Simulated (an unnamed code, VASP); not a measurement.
**Al7GaAs8 in two plane-wave programs**

One calculation is typed for both programs; each brings its own data sets. How far apart do they land? The cell is taken from a series of runs on this material, whose earlier steps may have relaxed, scaled, displaced or heated it; both programs get it as it stands.

Main program and level: unnamed code; plane waves, with VASP 6.6.1 beside it; r2SCAN.

### 1. The structure

Symmetry: F-43m, No. 216, cubic system. Conventional cell: a = 11.318 Å, b = 11.318 Å, c = 11.318 Å, α = 90.00°, β = 90.00°, γ = 90.00°. As has 3 Al at 2.45 Å and 1 Ga at 2.45 Å nearest. As has 4 Al at 2.45 Å nearest. Nearest to Ga lie 4 As at 2.45 Å. Nearest to Al lie 4 As at 2.45 Å. Nearest to Al lie 4 As at 2.45 Å. Farther neighbours are not listed.

### 2. The unnamed code: relaxation of cell and atoms, r2SCAN

The unnamed code runs on its PAW soft_1 files.

The relaxed volume is the usual yardstick between codes: in a stiff, nearly cubic crystal its relative difference is about their pressure difference at one cell divided by the bulk modulus.

Contents of input.yaml:

```yaml
crystal:
  lattice:
    - [0.0, 5.659125, 5.659125]
    - [5.659125, 0.0, 5.659125]
    - [5.659125, 5.659125, 0.0]
  atoms:
    - { symbol: As, position: [0.375, 0.375, 0.375] }
    - { symbol: As, position: [0.375, 0.375, 0.875] }
    - { symbol: As, position: [0.375, 0.875, 0.375] }
    - { symbol: As, position: [0.375, 0.875, 0.875] }
    - { symbol: As, position: [0.875, 0.375, 0.375] }
    - { symbol: As, position: [0.875, 0.375, 0.875] }
    - { symbol: As, position: [0.875, 0.875, 0.375] }
    - { symbol: As, position: [0.875, 0.875, 0.875] }
    - { symbol: Ga, position: [0.5, 0.5, 0.5] }
    - { symbol: Al, position: [0.0, 0.0, 0.0] }
    - { symbol: Al, position: [0.0, 0.0, 0.5] }
    - { symbol: Al, position: [0.0, 0.5, 0.0] }
    - { symbol: Al, position: [1.0, 0.5, 0.5] }
    - { symbol: Al, position: [0.5, 0.0, 0.0] }
    - { symbol: Al, position: [0.5, 1.0, 0.5] }
    - { symbol: Al, position: [0.5, 0.5, 0.0] }
kpoints:
  mp_grid: { grid: [4, 4, 4] }
scf:
  occupations: { method: fermi_dirac, width: 0.02 }
hamiltonian:
  xc: r2scan
  pseudopotentials: { kind: paw, paw: { folder: soft_1 } }
basis:
  ecutwfc: 600
output:
  forces: true
  stress: true
relax:
  f_tol: 0.005
  max_steps: 70
  cell: { stress_tol: 0.02, p_target: 0 }
```

Started as:

```console
$ dft run input.yaml --threads 4 --pin off --max-ram 10240MiB --backend cpu --events-out ev --progress --plain --runs-dir out
```

Numbers of over 12 decimals in the logs are rounded to 6 here.

What it wrote:

```text
Engine: dft, x86_64-unknown-linux-gnu
Pseudopotentials: kind: paw
Pseudopotential: As, paw, valence charge 15, recommended cutoff 500 eV (meta_gga), soft_1/As.paw
Pseudopotential: Ga, paw, valence charge 13, recommended cutoff 500 eV (meta_gga), soft_1/Ga.paw
Pseudopotential: Al, paw, valence charge 3, recommended cutoff 500 eV (meta_gga), soft_1/Al.paw
Functional definition: r2SCAN
  parameter k0 = 0.174
  parameter k1 = 0.065
  parameter a1 = 4.9479
  exchange = r2scan_x(k0 = k0, k1 = k1, a1 = a1)
  correlation = r2scan_c
Crystal: 16 atoms, lattice volume = 362.475 Å³
Basis set: ecut = 600 eV, 12039 PW (Γ), exchange–correlation on 256×256×256 points (64 copies of the dense FFT grid, shifted against one another)
Bands: 93, of which v1, the nominal top of the filled ones, is band 77 counted from 1 (76 counted from 0)
Symmetry: 24 space group operations
Space group: F-43m (ITA 216), of the structure as read, at distance tolerance 7.1e-5 Å
k-points: 8 of 64 (time reversal used)
Non-local potential: As, projectors of the file, l = 0: 2, l = 1: 2, l = 2: 3, l = 3: 1
Non-local potential: Ga, projectors of the file, l = 0: 2, l = 1: 2, l = 2: 3, l = 3: 1
Non-local potential: Al, projectors of the file, l = 0: 2, l = 1: 2, l = 2: 1
PAW form: soft (Blöchl's): semilocal exchange-correlation on the pseudo side does not see the compensation charge
PAW frozen core: As, regenerated for the run's functional (the file was generated under x = pbe(κ = 0.804, μ = 0.219515), c = pbe(β = 0.066725))
PAW frozen core: Ga, regenerated for the run's functional (the file was generated under x = pbe(κ = 0.804, μ = 0.219515), c = pbe(β = 0.066725))
PAW frozen core: Al, regenerated for the run's functional (the file was generated under x = pbe(κ = 0.804, μ = 0.219515), c = pbe(β = 0.066725))
PAW one-centre angular grid: As, 590 points (default); XC on 160 Gauss nodes
PAW one-centre angular grid: Ga, 590 points (default); XC on 160 Gauss nodes
PAW one-centre angular grid: Al, 302 points (default); XC on 160 Gauss nodes
Initial density: superposition of atomic densities (chi_scale 0.1, normalization cell, long waves kept (reshape's long-wave potential 0.02 eV rms))
Initial wavefunctions: pseudopotential atomic-orbital guess
Functional: x = r2scan, c = r2scan; τ floored in thin density (d = 2e-4 eV/Å³)
SCF iter   1: F=—  HF=-46499.721681 eV  |F-HF|=—  |Δ(HF+E_count)|=         —  Δρ=4.08e-2  dr2=6.03e0  dr2_τ=8.99e-2  ethr=3.10e-3  ⟨swp⟩=6.4  Hψ=2869  notcnv=0  defer=6
preconditioner: auto → Resta (q_TF=auto, 2.366 Å⁻¹)  ε∞=3.4  [insulator: Δε(μ)=1.725 eV  Ē_g=10.721 eV  σ=0.020 eV  W_gap=1.00  n_scr=64 (ndim 8)  ℏωp=16.8 eV  f_vac=0.000  D(μ)=0.00/eV (n_scr^D=0)  ε∞_Penn≈3.4]
SCF iter   2: F=—  HF=-46499.425078 eV  |F-HF|=—  |Δ(HF+E_count)|=   2.97e-1  Δρ=2.37e-2  dr2=1.94e0  dr2_τ=1.31e-2  ethr=3.10e-3  ⟨swp⟩=4.0  Hψ=1231  notcnv=0  defer=78
SCF iter   3: F=—  HF=-46499.605629 eV  |F-HF|=—  |Δ(HF+E_count)|=   1.81e-1  Δρ=4.91e-3  dr2=1.11e-1  dr2_τ=1.73e-3  ethr=1.26e-3  ⟨swp⟩=3.5  Hψ=1350  notcnv=0  defer=54
automatic band count: iteration 3 solves 90 bands in place of 93: the levels show a gap, and the empty bands left out lie too high to hold charge; the band table lists the bands solved (type scf.n_extra_bands for more)
SCF iter   4: F=—  HF=-46499.530876 eV  |F-HF|=—  |Δ(HF+E_count)|=   7.48e-2  Δρ=2.19e-3  dr2=1.30e-2  dr2_τ=1.44e-4  ethr=7.20e-5  ⟨swp⟩=3.2  Hψ=1383  notcnv=0  defer=54
SCF iter   5: F=—  HF=-46499.537655 eV  |F-HF|=—  |Δ(HF+E_count)|=   6.78e-3  Δρ=7.45e-4  dr2=1.95e-3  dr2_τ=3.60e-5  ethr=8.44e-6  ⟨swp⟩=2.2  Hψ=1326  notcnv=0  defer=54
SCF iter   6: F=—  HF=-46499.535305 eV  |F-HF|=—  |Δ(HF+E_count)|=   2.35e-3  Δρ=2.14e-4  dr2=1.67e-4  dr2_τ=2.59e-6  ethr=1.27e-6  ⟨swp⟩=2.0  Hψ=1330  notcnv=0  defer=54
SCF iter   7: F=—  HF=-46499.535345 eV  |F-HF|=—  |Δ(HF+E_count)|=   3.99e-5  Δρ=7.00e-5  dr2=1.86e-5  dr2_τ=3.19e-7  ethr=1.09e-7  ⟨swp⟩=2.0  Hψ=1282  notcnv=0  defer=54
SCF iter   8: F=—  HF=-46499.535428 eV  |F-HF|=—  |Δ(HF+E_count)|=   8.31e-5  Δρ=1.12e-5  dr2=6.46e-7  dr2_τ=5.71e-9  ethr=1.21e-8  ⟨swp⟩=2.0  Hψ=1336  notcnv=0  defer=54
SCF iter   9: F=-46499.535429 eV  HF=-46499.535429 eV  |F-HF|=4.68e-8  |Δ(HF+E_count)|=   2.12e-7  Δρ=3.66e-6  dr2=6.44e-8  dr2_τ=9.61e-10  ethr=6.49e-11  ⟨swp⟩=5.0  Hψ=2689  notcnv=0
SCF 1 converged in 9 iterations: F = -46499.535429 eV  dr2 = 6.44e-8
  greatest PAW one-centre occupation: 0.999 electrons in one spin orbital (limit 2), on the As atom at site 4 (counted from 0), in its partial waves of l = 2
relax step   1: F+E_penalty+E_count = -46499.53542856 eV  Δ(F+E_penalty+E_count) = +0.000e0 eV  max|allowed force component| = 3.757e-2 eV/Å  Δτ_max = 0.0000 Å  P = +0.668 GPa  Ω = 362.475 Å³  (9 SCF iters, dr2 threshold 1.00e-7 eV, accepted)
[...]
relax step   2: F+E_penalty+E_count = -46499.54260765 eV  Δ(F+E_penalty+E_count) = -7.179e-3 eV  max|allowed force component| = 1.205e-2 eV/Å  Δτ_max = 0.0052 Å  P = +0.002 GPa  Ω = 365.633 Å³  energy of the carried Pulay correction = -1.259e-4 eV  (6 SCF iters, dr2 threshold 1.12e-6 eV, accepted)
[...]
relax step   3: F+E_penalty+E_count = -46499.54265761 eV  Δ(F+E_penalty+E_count) = -4.996e-5 eV  max|allowed force component| = 2.035e-3 eV/Å  Δτ_max = 0.0011 Å  P = -0.004 GPa  Ω = 365.658 Å³  energy of the carried Pulay correction = -1.269e-4 eV  (6 SCF iters, dr2 threshold 9.08e-9 eV, accepted)
[...]
relax step   4: F+E_penalty+E_count = -46499.54278788 eV  Δ(F+E_penalty+E_count) = -1.303e-4 eV  max|allowed force component| = 2.031e-3 eV/Å  Δτ_max = 0.0000 Å  P = -0.003 GPa  Ω = 365.658 Å³  stress off target by 3.49e-3 GPa  SCF on the basis re-selected at this cell (its energy is not comparable with the rows above)  (5 SCF iters)
basis re-selected at this cell: Δ(F+E_penalty+E_count) = -1.303e-4 eV, ΔP = +0.000 GPa vs the last step (what re-selecting the basis moved, of the pressure what is left beyond the Pulay correction that the steps carried, after the strain that the cell walked since its last selection, with what the two solves' SCF thresholds leave and, on support functions, any second-order correction that the steps lacked; it is no measure of the basis error at this ecutwfc). The dense FFT grid was sized anew with the basis: this SCF ran on 72×72×72 points, the steps before it on 64×64×64, so part of this shift can come from that change (see relax.cell in the input reference). [rest of the remark cut]
SCF converged after 5 iterations
Free energy (F): -46499.542788 eV
Harris-Foulkes:  -46499.542788 eV  (|F-HF|=6.55e-11)
Internal energy: -46499.542788 eV  (E = F + TS)
E sigma→0 (E₀):  -46499.542788 eV
Fermi energy:    6.869899 eV
--- Per-component energies (eV) ---
  E_band       = -2336.990763
  E_kinetic    = 1056.819893
  E_local      = -20952.070861  (includes V_loc(G=0)·N_el)
  E_nonlocal   = -3170.302366
  E_hartree    = 11512.847388
  E_xc         = -834.981813
  E_vxc        = -907.189902  (∫ρ·V_xc dr)
  E_paw        = -21528.707359  (= ΣΔE_a)
  E_vpaw       = -1433.929258  (= ΣTr[D̂ρ^β])
  E_aug_tail   = 0.000104  (compensation charges beyond the density's cutoff)
  E_vtau       = 43.986977  (kinetic-family band-sum trace: ∫τ·v_τ [+ j·A + Jᵃ·Aᵃ] dr)
  E_ewald      = -12570.414798
  E_core_change = -12.732976  (= ΣΔE_core)
  E_smearing   = -0.000000  (= −TS)
  E_closure    = -0.000000  (closes the sum)
  Σ components = -46499.542788   (vs F -46499.542788, Δ=0.00e0)
--- Forces (eV/Å), atoms counted from 1 ---
  atom   1  As    -0.00042865    -0.00042865    -0.00042865
  atom   2  As     0.00042865     0.00042865    -0.00042865
  atom   3  As     0.00042865    -0.00042865     0.00042865
  atom   4  As     0.00084094    -0.00084094    -0.00084094
  atom   5  As    -0.00042865     0.00042865     0.00042865
  atom   6  As    -0.00084094     0.00084094    -0.00084094
  atom   7  As    -0.00084094    -0.00084094     0.00084094
  atom   8  As     0.00084094     0.00084094     0.00084094
  atom   9  Ga    -0.00000000     0.00000000     0.00000000
  atom  10  Al    -0.00000000     0.00000000     0.00000000
  atom  11  Al    -0.00000000     0.00000000    -0.00203113
  atom  12  Al    -0.00000000    -0.00203113     0.00000000
  atom  13  Al     0.00203113     0.00000000     0.00000000
  atom  14  Al    -0.00203113     0.00000000     0.00000000
  atom  15  Al    -0.00000000     0.00203113     0.00000000
  atom  16  Al    -0.00000000     0.00000000     0.00203113
  max |Σ_I F_I| component: 9.45e-17 eV/Å
--- Stress (GPa, compression-positive) ---
       -0.003488      -0.000000      -0.000000
       -0.000000      -0.003488       0.000000
       -0.000000       0.000000      -0.003488
  P = ⅓ Tr σ = -0.0035 GPa (-0.035 kbar)
--- Relaxed structure (3 steps of the walk, 3 accepted, 1 SCFs on fresh bases) ---
  F+E_penalty+E_count = -46499.54278788 eV   max|allowed force component| = 2.031e-3 eV/Å   (the final SCF, on the basis selected at the relaxed cell)
  cell:  # Å, volume = 365.6581 Å³
    - [0, 5.675643, 5.675643]
    - [5.675643, 0, 5.675643]
    - [5.675643, 5.675643, 0]
  atoms:
    - { symbol: As, position: [0.374774, 0.374774, 0.374774] }
    - { symbol: As, position: [0.374774, 0.374774, 0.875678] }
    - { symbol: As, position: [0.374774, 0.875678, 0.374774] }
    - { symbol: As, position: [0.374969, 0.875010, 0.875010] }
    - { symbol: As, position: [0.875678, 0.374774, 0.374774] }
    - { symbol: As, position: [0.875010, 0.374969, 0.875010] }
    - { symbol: As, position: [0.875010, 0.875010, 0.374969] }
    - { symbol: As, position: [0.875010, 0.875010, 0.875010] }
    - { symbol: Ga, position: [0.5, 0.5, 0.5] }
    - { symbol: Al, position: [0, 0, 0] }
    - { symbol: Al, position: [-0.000260988, -0.000260988, 0.500261] }
    - { symbol: Al, position: [-0.000260988, 0.500261, -0.000260988] }
    - { symbol: Al, position: [0.999739, 0.500261, 0.500261] }
    - { symbol: Al, position: [0.500261, -0.000260988, -0.000260988] }
    - { symbol: Al, position: [0.500261, 0.999739, 0.500261] }
    - { symbol: Al, position: [0.500261, 0.500261, -0.000260988] }
```

Together with a second run for the bands and any earlier pass of the relaxation (not shown), it took 71 s on 4 threads of AMD EPYC 9B14 (Zen 4), shared host.

(Part 1 of 2 ends here.)

[Lines on the potential files, build, host, timing and source positions are cut from VASP's logs without a mark.]

[Logs are printed without paths, hosts, clocks, repeated set-up lines and the standing remarks that a program may print on its own settings, such as how far it seeks lower states.]

[Hosts, paths, dates, database ids (printed as entryN), source tags and the programs' standing remarks are cut or masked in the printed files.]

[VASP runs that did not converge can be left out without a line of their own.]
